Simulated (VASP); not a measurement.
Energy against volume of AlB$_{2}$ (AlB2 type). Method: AM05 GGA, VASP's PBE PAW potentials (set 64) (plane waves; VASP 6.6.1). Settings: 520 eV cut-off, 12×12×9 Γ-centred mesh, first-order Methfessel-Paxton smearing of 0.10 eV, potentials Al B.

Shape and ions are relaxed at each volume.

```csv
V (Å³/atom),E (eV/atom)
7.949,-6.04954
8.203,-6.06419
8.456,-6.06864
8.710,-6.06405
```

Problem. Fit these four points and predict the energy of the run at 8.964 Å³/atom.

Solution. A cubic in V^(−2/3), the third-order Birch-Murnaghan form, passes through the four points with V0 = 8.45 Å³/atom and B0 = 191 GPa, and gives -6.0514 eV/atom there. The run gave -6.0525 eV/atom, -1.1 meV/atom from the fit; all five points give B0 = 184 GPa.

The compound is AlB2 in the AlB2 type structure. It was relaxed first.
